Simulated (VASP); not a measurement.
Method: r2SCAN meta-GGA, VASP's PBE PAW potentials (set 64) (plane waves; VASP 6.6.1).

Gaps are without spin-orbit coupling.

The volume per atom is 28.54 Å³/atom and the band gap (over mesh and band path) is 5.95 eV. The smallest direct gap (over mesh and band path) is 5.95 eV.

Task: Which relaxed crystal gives these values?
A. CaCl2, P4_2/mnm (136)
B. RbCaH3, Pm-3m (221)
C. Li2HfN2, P-3m1 (164)
D. CsAu, Pm-3m (221)

Result: A, CaCl2, P4_2/mnm (136)
